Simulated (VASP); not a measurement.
Calculation: PBE GGA with spin-orbit coupling, VASP's PBE PAW potentials (set 64) (plane waves; VASP 6.6.1).

VASP input:

File POSCAR:
```
HfO2
1
    3.5249300000     0.0000000000     0.0000000000
    0.0000000000     3.5249300000     0.0000000000
    0.0000000000     0.0000000000     5.1237620000
Hf O
2 4
Direct
  0.5000000000   0.5000000000   0.5000000000
  0.0000000000   0.0000000000   0.0000000000
  0.0000000000   0.5000000000   0.6972100000
  0.0000000000   0.5000000000   0.1972100000
  0.5000000000   0.0000000000   0.8027900000
  0.5000000000   0.0000000000   0.3027900000
```

### KPOINTS
```
Automatic mesh
0
Gamma
8 8 5
0 0 0
```

**INCAR**
```
# general
SYSTEM       =HfO2
PREC         =Accurate
ENCUT        =400
LREAL        =.FALSE.
LASPH        =.TRUE.

# electronic loop
EDIFF        =1E-6
NELM         =100
ALGO         =Normal
LMAXMIX      =6

# smearing
ISMEAR       =-1
SIGMA        =0.01

# functional
GGA          =PE
GGA_COMPAT   =.FALSE.

# spin
MAGMOM       =18*0.0
LSORBIT      =.TRUE.
LNONCOLLINEAR=.TRUE.

# ions
ISIF         =2

# output
LWAVE        =.FALSE.
LCHARG       =.FALSE.
LORBIT       =11
```

POTCAR, in this order: Hf_pv O (PBE.64 set). Program: vasp_ncl.

What will the output report for the number of irreducible k-points (NKPTS), largest plane-wave count, number of space-group operations, FFT grid (NGX, NGY, NGZ)?

The number of irreducible k-points (NKPTS) comes out as 45. The largest plane-wave count is 2384. The number of space-group operations comes out as 16. The FFT grid (NGX, NGY, NGZ) is 24 × 24 × 36.

The structure comes from a computed database's HfO2 entry; how it stands against other phases isn't given here. The cell was not relaxed at this level. The run is one of a series of settings (GGA_COMPAT = .FALSE., LNONCOLLINEAR = .TRUE., LSORBIT = .TRUE., MAGMOM = 0.0 0.0 0.0 0.0 0.0 0.0 0.0 0.0 0.0 0.0 0.0 0.0 0.0 0.0 0.0 0.0 0.0 0.0, program vasp_ncl against the base run), some of them coarse on purpose.
